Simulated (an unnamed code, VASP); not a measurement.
# Cross-check of AlAg2 (Ag-Al-Ag stack, (100) layers) between VASP and the unnamed code

Aim: how closely do two programs agree when they are given the same cell, functional and k mesh? The cell is taken from a series of runs on this material, whose earlier steps may have relaxed, scaled, displaced or heated it; both programs get it as it stands.

Main program and level: unnamed code; plane waves, with VASP 6.6.1 beside it; PBEsol.

## Step 1: The structure

The cell holds 3 atoms: 2 Ag and 1 Al. Cell: a = 2.854 Å, b = 2.854 Å, c = 31.900 Å, α = 90.0°, β = 90.0°, γ = 90.0°. It derives from AlAg2. Vacuum lies along c.

Coordinates:

```xyz
3
Lattice="2.8542 0.0000 0.0000 0.0000 2.8542 0.0000 0.0000 0.0000 31.9000" Properties=species:S:1:pos:R:3
Ag    0.0000    0.0000    5.7303
Ag    0.0000    0.0000    9.3197
Al    1.4271    1.4271    7.5250
```

## Step 2: VASP: zone-centre phonons, PBEsol

Second derivatives magnify differences that forces hide, and they need a tight electronic threshold.

Lines of VASP's logs that name or quote its potential files are left out.

INCAR reads:

```
SYSTEM = AlAg2
PREC = Accurate
ENCUT = 500
EDIFF = 1E-08
NELM = 120
ISMEAR = 1
SIGMA = 0.2
LREAL = .FALSE.
ALGO = Normal
GGA = PS
NBANDS = 18
LASPH = .TRUE.
LORBIT = 11
LWAVE = .FALSE.
LCHARG = .FALSE.
ISIF = 2
IBRION = 8
GGA_COMPAT = .FALSE.
NELMDL = -8
KPAR = 2
```

POSCAR reads:

```
AlAg2
1.0
    2.8541696863      0.0000000000      0.0000000000
    0.0000000000      2.8541696863      0.0000000000
    0.0000000000      0.0000000000     31.9000003000
Ag Al
2 1
Direct
    0.0000000000      0.0000000000      0.1796330384
    0.0000000000      0.0000000000      0.2921537910
    0.5000000000      0.5000000000      0.2358934147
```

KPOINTS reads:

```
Automatic mesh
0
Gamma
6 6 1
0 0 0
```

Potentials, in the order of the species: Ag and Al (PBE family, release 64).

Launch:

```console
$ mpirun -np 2 vasp_std
```

Numbers of over 12 decimals in the logs are rounded to 6 here.

Output:

```text
[banner, memory and clock lines left out]
running    2 mpi-ranks, on    1 nodes
 distrk:  each k-point on    1 cores,    2 groups
 distr:  one band on    1 cores,    1 groups

 POSCAR found type information on POSCAR AgAl
 POSCAR found :  2 types and       3 ions
|                                                                             |
|               ----> ADVICE to this user running VASP <----                  |
|                                                                             |
|     You enforced a specific xc type in the INCAR file but a different       |
|     [... a line on the potential file left out ...]
|     I HOPE YOU KNOW WHAT YOU ARE DOING!                                     |
|                                                                             |

 LDA part: xc-table for (Slater+PW92), standard interpolation
 POSCAR, INCAR and KPOINTS ok, starting setup
 FFT: planning ... GRIDC
 FFT: planning ... GRID_SOFT
 FFT: planning ... GRID
 WAVECAR not read
 entering main loop
       N       E                     dE             d eps       ncg     rms          rms(c)
DAV:   1     0.151429907037E+03    0.15143E+03   -0.87760E+03   360   0.983E+02
DAV:   2    -0.626124263264E+01   -0.15769E+03   -0.15025E+03   506   0.204E+02
DAV:   3    -0.114144186818E+02   -0.51532E+01   -0.51268E+01   410   0.459E+01
DAV:   4    -0.114743409296E+02   -0.59922E-01   -0.59893E-01   540   0.509E+00
DAV:   5    -0.114748345714E+02   -0.49364E-03   -0.49363E-03   462   0.378E-01
DAV:   6    -0.114748686466E+02   -0.34075E-04   -0.34075E-04   590   0.704E-02
DAV:   7    -0.114748694284E+02   -0.78183E-06   -0.78212E-06   474   0.742E-03
DAV:   8    -0.114748694937E+02   -0.65252E-07   -0.65031E-07   544   0.154E-03    0.892E+00
DAV:   9    -0.997556205863E+01    0.14993E+01   -0.71696E+00   370   0.263E+01    0.518E+00
DAV:  10    -0.992302338503E+01    0.52539E-01   -0.26787E-01   374   0.508E+00    0.265E+00
DAV:  11    -0.989919503905E+01    0.23828E-01   -0.34474E-02   406   0.105E+00    0.367E-01
DAV:  12    -0.989757320614E+01    0.16218E-02   -0.62760E-03   416   0.760E-01    0.115E-01
DAV:  13    -0.989761811326E+01   -0.44907E-04   -0.45183E-04   414   0.155E-01    0.502E-02
DAV:  14    -0.989767888930E+01   -0.60776E-04   -0.46308E-05   512   0.339E-02    0.214E-02
[...]
DAV:  21    -0.989798982915E+01   -0.38881E-05   -0.48142E-08   316   0.601E-04    0.485E-04
DAV:  22    -0.989799356031E+01   -0.37312E-05   -0.71517E-08   294   0.719E-04    0.274E-04
DAV:  23    -0.989799401207E+01   -0.45176E-06   -0.32803E-09   312   0.252E-04    0.959E-05
DAV:  24    -0.989799419412E+01   -0.18205E-06   -0.10235E-09   282   0.136E-04    0.347E-05
DAV:  25    -0.989799430413E+01   -0.11001E-06   -0.47835E-10   258   0.604E-05    0.138E-05
DAV:  26    -0.989799433050E+01   -0.26368E-07    0.71103E-11   272   0.295E-05    0.226E-05
DAV:  27    -0.989799434759E+01   -0.17089E-07    0.34867E-11   256   0.321E-05    0.375E-06
DAV:  28    -0.989799435135E+01   -0.37612E-08    0.83059E-11   272   0.140E-05
   1 F= -.98979944E+01 E0= -.98982167E+01  d E =0.666897E-03
 Linear response reoptimize wavefunctions to high precision
DAV:   1    -0.989799435371E+01   -0.23574E-08    0.92593E-11   246   0.135E-05
DAV:   2    -0.989799435369E+01    0.16371E-10    0.12548E-10   272   0.591E-06
 Linear response DOF=           4
 Linear response progress:
  Degree of freedom:   1/  4
       N       E                     dE             d eps       ncg     rms          rms(c)
RMM:   1    -0.287416909770E+00   -0.28742E+00   -0.20264E-01   954   0.374E+00
RMM:   2    -0.287375032979E+00    0.41877E-04   -0.18750E-03   878   0.343E-01    0.876E-02
RMM:   3    -0.286911340678E+00    0.46369E-03   -0.21676E-04   863   0.969E-02    0.473E-02
RMM:   4    -0.286642334615E+00    0.26901E-03   -0.29630E-04   884   0.108E-01    0.945E-03
RMM:   5    -0.286618757971E+00    0.23577E-04   -0.11360E-05   882   0.225E-02    0.332E-03
RMM:   6    -0.286582394505E+00    0.36363E-04   -0.14569E-06   928   0.738E-03    0.881E-04
RMM:   7    -0.286573027288E+00    0.93672E-05   -0.46852E-08   968   0.143E-03    0.395E-04
RMM:   8    -0.286566741435E+00    0.62859E-05   -0.56604E-09   965   0.561E-04    0.600E-05
RMM:   9    -0.286565684944E+00    0.10565E-05   -0.25208E-10   973   0.968E-05    0.259E-05
RMM:  10    -0.286566104026E+00   -0.41908E-06   -0.85006E-11   980   0.285E-05    0.421E-06
RMM:  11    -0.286566123165E+00   -0.19139E-07   -0.89545E-11   946   0.709E-06    0.199E-06
RMM:  12    -0.286566142217E+00   -0.19052E-07    0.29449E-10   864   0.463E-06    0.672E-07
RMM:  13    -0.286566149895E+00   -0.76773E-08    0.70694E-10   560   0.209E-06    0.280E-07
 first order change of Fermi-energy  -0.77708E-03
 force on displaced ion       1 direction 1 :  -1.688   0.000  -0.000
 Linear response progress:
  Degree of freedom:   2/  4
       N       E                     dE             d eps       ncg     rms          rms(c)
RMM:   1    -0.338302512139E+00   -0.33830E+00   -0.21577E-01   620   0.382E+00
RMM:   2    -0.337573743250E+00    0.72877E-03   -0.28487E-03   546   0.406E-01    0.118E-01
RMM:   3    -0.337357880693E+00    0.21586E-03   -0.74176E-04   579   0.190E-01    0.860E-02
RMM:   4    -0.337338518608E+00    0.19362E-04   -0.84024E-05   589   0.631E-02    0.466E-02
RMM:   5    -0.337437211307E+00   -0.98693E-04   -0.75563E-05   595   0.576E-02    0.157E-02
RMM:   6    -0.337419222544E+00    0.17989E-04   -0.72149E-06   588   0.190E-02    0.348E-03
RMM:   7    -0.337387503939E+00    0.31719E-04   -0.32995E-07   578   0.348E-03    0.142E-03
RMM:   8    -0.337366838327E+00    0.20666E-04   -0.77791E-08   588   0.139E-03    0.354E-04
RMM:   9    -0.337360456462E+00    0.63819E-05    0.88190E-09   612   0.468E-04    0.133E-04
RMM:  10    -0.337359783477E+00    0.67298E-06   -0.18937E-09   626   0.200E-04    0.550E-05
RMM:  11    -0.337359933814E+00   -0.15034E-06   -0.91066E-09   607   0.191E-04    0.448E-05
RMM:  12    -0.337360531574E+00   -0.59776E-06    0.46306E-09   607   0.639E-05    0.223E-05
RMM:  13    -0.337361206490E+00   -0.67492E-06    0.63403E-09   666   0.119E-04    0.171E-05
RMM:  14    -0.337361274141E+00   -0.67650E-07    0.26627E-08   640   0.239E-05    0.708E-06
RMM:  15    -0.337361326789E+00   -0.52648E-07    0.12877E-08   645   0.261E-05    0.341E-06
RMM:  16    -0.337361294178E+00    0.32611E-07    0.10810E-08   570   0.140E-05    0.212E-06
RMM:  17    -0.337361280573E+00    0.13605E-07   -0.14005E-09   546   0.115E-05    0.985E-07
RMM:  18    -0.337361281884E+00   -0.13110E-08   -0.22124E-09   530   0.656E-06    0.452E-07
 first order change of Fermi-energy  -0.29196E+00
 force on displaced ion       1 direction 3 :  -0.000  -0.000  -3.533
 Linear response progress:
  Degree of freedom:   3/  4
       N       E                     dE             d eps       ncg     rms          rms(c)
RMM:   1    -0.431024188238E-02   -0.43102E-02   -0.83058E-04  1253   0.413E-01
RMM:   2    -0.411825326649E-02    0.19199E-03   -0.15052E-04   880   0.821E-02    0.438E-02
RMM:   3    -0.411114946311E-02    0.71038E-05   -0.30168E-05   878   0.319E-02    0.251E-02
RMM:   4    -0.413477982671E-02   -0.23630E-04   -0.23350E-05   924   0.272E-02    0.383E-03
RMM:   5    -0.413300505514E-02    0.17748E-05   -0.59537E-07   929   0.497E-03    0.107E-03
RMM:   6    -0.413220051753E-02    0.80454E-06   -0.80153E-08   940   0.186E-03    0.246E-04
RMM:   7    -0.413231707408E-02   -0.11656E-06   -0.20653E-09   944   0.310E-04    0.113E-04
RMM:   8    -0.413238436639E-02   -0.67292E-07   -0.10075E-09   947   0.774E-05    0.220E-05
RMM:   9    -0.413243199497E-02   -0.47629E-07   -0.36396E-09   955   0.325E-05    0.884E-06
RMM:  10    -0.413242760558E-02    0.43894E-08   -0.60557E-10   951   0.150E-05    0.104E-06
 first order change of Fermi-energy  -0.51044E-03
 force on displaced ion       3 direction 1 :  -3.474   0.000   0.000
 Linear response progress:
  Degree of freedom:   4/  4
       N       E                     dE             d eps       ncg     rms          rms(c)
RMM:   1    -0.329539123600E-01   -0.32954E-01   -0.74168E-02   937   0.107E+00
RMM:   2    -0.178813133740E-01    0.15073E-01    0.68578E-04   561   0.277E-01    0.114E-01
RMM:   3    -0.182067663520E-01   -0.32545E-03   -0.19750E-03   586   0.155E-01    0.843E-02
RMM:   4    -0.181250791266E-01    0.81687E-04   -0.72931E-04   586   0.374E-02    0.363E-02
RMM:   5    -0.181124839421E-01    0.12595E-04   -0.28614E-04   590   0.381E-02    0.111E-02
RMM:   6    -0.180871605642E-01    0.25323E-04   -0.89745E-05   594   0.136E-02    0.154E-03
RMM:   7    -0.180798642770E-01    0.72963E-05   -0.22115E-05   603   0.288E-03    0.440E-04
RMM:   8    -0.180790767018E-01    0.78758E-06   -0.62079E-06   602   0.947E-04    0.202E-04
RMM:   9    -0.180785292213E-01    0.54748E-06   -0.19617E-06   610   0.285E-04    0.360E-05
RMM:  10    -0.180784397979E-01    0.89423E-07   -0.52516E-07   610   0.714E-05    0.281E-05
RMM:  11    -0.180783762574E-01    0.63541E-07   -0.22651E-07   634   0.576E-05    0.251E-05
RMM:  12    -0.180783489338E-01    0.27324E-07    0.28436E-09   620   0.923E-06    0.119E-05
RMM:  13    -0.180783391783E-01    0.97555E-08   -0.33999E-08   636   0.277E-05    0.841E-06
 first order change of Fermi-energy   0.56438E-04
 force on displaced ion       3 direction 3 :  -0.000   0.000  -6.542
 Linear response finished
```

From OUTCAR (step 2):

```text
ion  position               nearest neighbor table
   1  0.000  0.000  0.180-   3 2.70   3 2.70   3 2.70   3 2.70   2 3.59
   2  0.000  0.000  0.292-   3 2.70   3 2.70   3 2.70   3 2.70   1 3.59
   3  0.500  0.500  0.236-   2 2.70   2 2.70   2 2.70   2 2.70   1 2.70   1 2.70   1 2.70   1 2.70

  LATTYP: Found a simple tetragonal cell.
 ALAT       =     2.8541696863
 C/A-ratio  =    11.1766306163

 Subroutine GETGRP returns: Found 16 space group operations
 (whereof  8 operations were pure point group operations)

The static configuration has the point symmetry C_4v.
 The point group associated with its full space group is D_4h.

 Found     10 irreducible k-points:

   k-points           NKPTS =     10   k-points in BZ     NKDIM =     10   number of bands    NBANDS=     18

   dimension x,y,z NGX =    24 NGY =   24 NGZ =  240
   dimension x,y,z NGXF=    48 NGYF=   48 NGZF=  480

   ENCUT  =  500.0 eV  36.75 Ry    6.06 a.u.   5.20  5.20 58.16*2*pi/ulx,y,z

   NELECT =      25.0000    total number of electrons

 k-points in reciprocal lattice and weights: Automatic mesh
   0.00000000  0.00000000  0.00000000       0.028
   0.16666667  0.00000000  0.00000000       0.111
   0.33333333  0.00000000  0.00000000       0.111
   0.50000000  0.00000000  0.00000000       0.056
   0.16666667  0.16666667  0.00000000       0.111
   0.33333333  0.16666667  0.00000000       0.222
   0.50000000  0.16666667  0.00000000       0.111
   0.33333333  0.33333333  0.00000000       0.111
   0.50000000  0.33333333  0.00000000       0.111
   0.50000000  0.50000000  0.00000000       0.028

 average (electrostatic) potential at core
       1 -81.7035       2 -81.7035       3 -82.6831

  Total       -0.4756709     -0.4756709      0.0838748      0.0000000     -0.0000000      0.0000000
  in kB       -2.9326949     -2.9326949      0.5171207      0.0000000     -0.0000000      0.0000000
  external PRESSURE =      -1.7827564 kB  Pullay stress =       0.0000000 kB

  energy-cutoff  :      500.00
  volume of cell :      259.87
      direct lattice vectors                 reciprocal lattice vectors
     2.854169686  0.000000000  0.000000000     0.350364593  0.000000000  0.000000000
     0.000000000  2.854169686  0.000000000     0.000000000  0.350364593  0.000000000
     0.000000000  0.000000000 31.900000300     0.000000000  0.000000000  0.031347962

 POSITION                                       TOTAL-FORCE (eV/Angst)
 -----------------------------------------------------------------------------------
      0.00000      0.00000      5.73029         0.000000     -0.000000     -0.026441
      0.00000      0.00000      9.31971        -0.000000     -0.000000      0.026441
      1.42708      1.42708      7.52500         0.000000      0.000000     -0.000000
 -----------------------------------------------------------------------------------
    total drift:                                0.000000      0.000000      0.000055

 Eigenvectors and eigenvalues of the dynamical matrix
 ----------------------------------------------------

   1 f  =    8.165148 THz    51.303136 2PiTHz  272.360010 cm-1    33.768322 meV
             X         Y         Z           dx          dy          dz
      0.000000  0.000000  5.730294    -0.000000   -0.000000   -0.235762
      0.000000  0.000000  9.319706    -0.000000   -0.000000   -0.235762
      1.427085  1.427085  7.525000     0.000000    0.000000    0.942779

   2 f  =    5.947518 THz    37.369357 2PiTHz  198.387844 cm-1    24.596947 meV
             X         Y         Z           dx          dy          dz
      0.000000  0.000000  5.730294    -0.234985   -0.000552   -0.000000
      0.000000  0.000000  9.319706    -0.234985   -0.000552    0.000000
      1.427085  1.427085  7.525000     0.943164    0.002215   -0.000000

   3 f  =    5.947518 THz    37.369357 2PiTHz  198.387844 cm-1    24.596947 meV
             X         Y         Z           dx          dy          dz
      0.000000  0.000000  5.730294     0.000552   -0.234985   -0.000000
      0.000000  0.000000  9.319706     0.000552   -0.234985   -0.000000
      1.427085  1.427085  7.525000    -0.002215    0.943164   -0.000000

   4 f  =    2.932003 THz    18.422315 2PiTHz   97.801078 cm-1    12.125783 meV
             X         Y         Z           dx          dy          dz
      0.000000  0.000000  5.730294    -0.000000    0.000000    0.707107
      0.000000  0.000000  9.319706    -0.000000   -0.000000   -0.707107
      1.427085  1.427085  7.525000     0.000000   -0.000000    0.000000

   5 f  =    1.934029 THz    12.151861 2PiTHz   64.512256 cm-1     7.998497 meV
             X         Y         Z           dx          dy          dz
      0.000000  0.000000  5.730294    -0.498693   -0.501304    0.000000
      0.000000  0.000000  9.319706     0.498693    0.501304   -0.000000
      1.427085  1.427085  7.525000     0.000000   -0.000000    0.000000

   6 f  =    1.934029 THz    12.151861 2PiTHz   64.512256 cm-1     7.998497 meV
             X         Y         Z           dx          dy          dz
      0.000000  0.000000  5.730294    -0.501304    0.498693   -0.000000
      0.000000  0.000000  9.319706     0.501304   -0.498693    0.000000
      1.427085  1.427085  7.525000    -0.000000    0.000000   -0.000000

   7 f/i=    0.000063 THz     0.000398 2PiTHz    0.002111 cm-1     0.000262 meV
             X         Y         Z           dx          dy          dz
      0.000000  0.000000  5.730294    -0.000000    0.000000   -0.666646
      0.000000  0.000000  9.319706    -0.000000    0.000000   -0.666646
      1.427085  1.427085  7.525000    -0.000000    0.000000   -0.333418

   8 f/i=    0.006878 THz     0.043218 2PiTHz    0.229438 cm-1     0.028447 meV
             X         Y         Z           dx          dy          dz
      0.000000  0.000000  5.730294    -0.666740    0.015474    0.000000
      0.000000  0.000000  9.319706    -0.666740    0.015474    0.000000
      1.427085  1.427085  7.525000    -0.332230    0.007710    0.000000

   9 f/i=    0.006878 THz     0.043218 2PiTHz    0.229438 cm-1     0.028447 meV
             X         Y         Z           dx          dy          dz
      0.000000  0.000000  5.730294    -0.015474   -0.666740   -0.000000
      0.000000  0.000000  9.319706    -0.015474   -0.666740   -0.000000
      1.427085  1.427085  7.525000    -0.007710   -0.332230   -0.000000

 ELASTIC MODULI CONTR FROM IONIC RELAXATION (kBar)
 Direction    XX          YY          ZZ          XY          YZ          ZX
 --------------------------------------------------------------------------------
 XX         -99.3576    -99.3576   -122.4734      0.0000      0.0000      0.0000
 YY         -99.3576    -99.3576   -122.4734      0.0000      0.0000      0.0000
 ZZ        -122.4734   -122.4734   -150.9672      0.0000      0.0000      0.0000
 XY           0.0000      0.0000      0.0000      0.0000      0.0000      0.0000
 YZ           0.0000      0.0000      0.0000      0.0000    -27.9109      0.0000
 ZX           0.0000      0.0000      0.0000      0.0000      0.0000    -50.6998
 --------------------------------------------------------------------------------
```

(Continued in part 2 of 2.)

[Lines on the potential files, build, host, timing and source positions are cut from VASP's logs without a mark.]

[Logs are printed without paths, hosts, clocks, repeated set-up lines and the standing remarks that a program may print on its own settings, such as how far it seeks lower states.]

[Hosts, paths, dates, database ids (printed as entryN), source tags and the programs' standing remarks are cut or masked in the printed files.]

[VASP runs that did not converge can be left out without a line of their own.]
